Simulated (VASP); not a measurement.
Calculation: PBE GGA + U (Dudarev), VASP's PBE PAW potentials (set 64) (plane waves; VASP).

The input files of a VASP run:

**INCAR**
```
ALGO  =  Normal   # blocked Davidson
LORBIT  =  10
LDAUPRINT  =  1
LCHARG  =  .FALSE.
EDIFF  =  1E-6   # SCF stop (eV)
LWAVE  =  .FALSE.
LDAUU  =  0 6.0
GGA  =  PE
LDAUJ  =  0 0
LREAL  =  .FALSE.   # projection in real space or not
ENCUT  =  400
LASPH  =  .TRUE.
ISMEAR  =  1
LDAUL  =  -1 2
LDAUTYPE  =  2
PREC  =  Accurate
ISIF  =  2   # forces and stress, cell fixed
LMAXMIX  =  6
NELM  =  100   # most electronic steps
LDAU  =  .TRUE.
SYSTEM  =  WSi2
SIGMA  =  0.1   # width (eV)
```

File KPOINTS:
```
kpoints
0
gamma
 12 12 12
```

**POSCAR**
```
WSi2
7.9844540
 -0.2003350511   0.2026817363   0.5000000000
  0.2003350511  -0.2026817363   0.5000000000
  0.2003350511   0.2026817363  -0.5000000000
Si W
2 1
Cartesian
 -0.0000000000   0.0000000000   0.6650000000
  0.0000000000   0.0000000000   0.3350000000
  0.0121931925  -0.0000000000   0.0000000000
```

POTCAR, in this order: Si W_sv (PBE.64 set). Program: vasp_std.

Output of the run:

**OSZICAR**
```
       N       E                     dE             d eps       ncg     rms          rms(c)
DAV:   1     0.112610887551E+03    0.11261E+03   -0.96465E+03  8400   0.123E+03
DAV:   2    -0.156632934776E+02   -0.12827E+03   -0.12668E+03  9618   0.319E+02
DAV:   3    -0.192238244914E+02   -0.35605E+01   -0.34502E+01 11375   0.469E+01
DAV:   4    -0.192487215750E+02   -0.24897E-01   -0.24895E-01  9569   0.457E+00
DAV:   5    -0.192490344500E+02   -0.31287E-03   -0.31287E-03 11494   0.504E-01    0.238E+01
DAV:   6    -0.180316308822E+02    0.12174E+01   -0.76095E+00 10227   0.204E+01    0.681E+00
DAV:   7    -0.179991174161E+02    0.32513E-01   -0.31174E-01  9947   0.376E+00    0.394E+00
DAV:   8    -0.180054967057E+02   -0.63793E-02   -0.91025E-02 11186   0.185E+00    0.398E-01
DAV:   9    -0.180095599468E+02   -0.40632E-02   -0.61462E-03 10732   0.499E-01    0.267E-01
DAV:  10    -0.180128325505E+02   -0.32726E-02   -0.68364E-03 10395   0.486E-01    0.897E-02
DAV:  11    -0.180130890854E+02   -0.25653E-03   -0.57239E-04 11039   0.134E-01    0.380E-02
DAV:  12    -0.180131479970E+02   -0.58912E-04   -0.11330E-04 10528   0.558E-02    0.174E-02
DAV:  13    -0.180131616343E+02   -0.13637E-04   -0.45199E-05 10654   0.349E-02    0.709E-03
DAV:  14    -0.180131628179E+02   -0.11835E-05   -0.41081E-06  9121   0.121E-02    0.289E-03
DAV:  15    -0.180131630620E+02   -0.24408E-06   -0.27447E-07  4697   0.395E-03
   1 F= -.18013163E+02 E0= -.18013032E+02  d E =-.393890E-03
```

OUTCAR:
```
------------------------ aborting loop because EDIFF is reached ----------------------------------------
  FORCE on cell =-STRESS in cart. coord.  units (eV):
  Direction    XX          YY          ZZ          XY          YZ          ZX
  --------------------------------------------------------------------------------------
  Total        2.2520277      1.5251377     -0.2003323      0.0000000      0.0000000      0.0000000
  in kB       87.2864998     59.1129194     -7.7646956      0.0000000      0.0000000      0.0000000
  external PRESSURE =      46.2115745 kB  Pullay stress =       0.0000000 kB
  volume of cell :       41.34
      direct lattice vectors                 reciprocal lattice vectors
    -1.599566000  1.618303000  3.992227000     0.000000000  0.308965626  0.125243379
     1.599566000 -1.618303000  3.992227000     0.312584789  0.000000000  0.125243379
     1.599566000  1.618303000 -3.992227000     0.312584789  0.308965626  0.000000000
 POSITION                                       TOTAL-FORCE (eV/Angst)
 -----------------------------------------------------------------------------------
      0.00000      0.00000      5.30966         0.527661      0.000000      0.036718
      0.00000      0.00000      2.67479         0.527661      0.000000     -0.036718
      0.09736      0.00000      0.00000        -1.055322     -0.000000      0.000000
 -----------------------------------------------------------------------------------
    total drift:                                0.000053     -0.000000      0.000000
  FREE ENERGIE OF THE ION-ELECTRON SYSTEM (eV)
  ---------------------------------------------------
  free  energy   TOTEN  =       -18.0131630620 eV

  energy  without entropy=      -18.0127691721  energy(sigma->0) =      -18.01303177

 total charge

# of ion       s       p       d       tot
------------------------------------------
    1        0.740   0.884   0.000   1.624
    2        0.740   0.884   0.000   1.624
    3        2.326   6.313   3.420  12.060
--------------------------------------------------
tot          3.806   8.082   3.420  15.308
```
(Selected blocks of OUTCAR.)

The compound is WSi2 in a distorted MoSi2 type structure: the cell is strained so that its a and b axes differ, and the W atom is moved off its symmetric site along x, which gives the large forces along x. The large U on the W d shell is a trial setting, not a recommended value for this metal. The cell was not relaxed at this level. The run is one of a series of settings (LDAU = .TRUE., LDAUJ = 0 0, LDAUL = -1 2, LDAUTYPE = 2, LDAUU = 0 6.0 against the base run), some of them coarse on purpose.
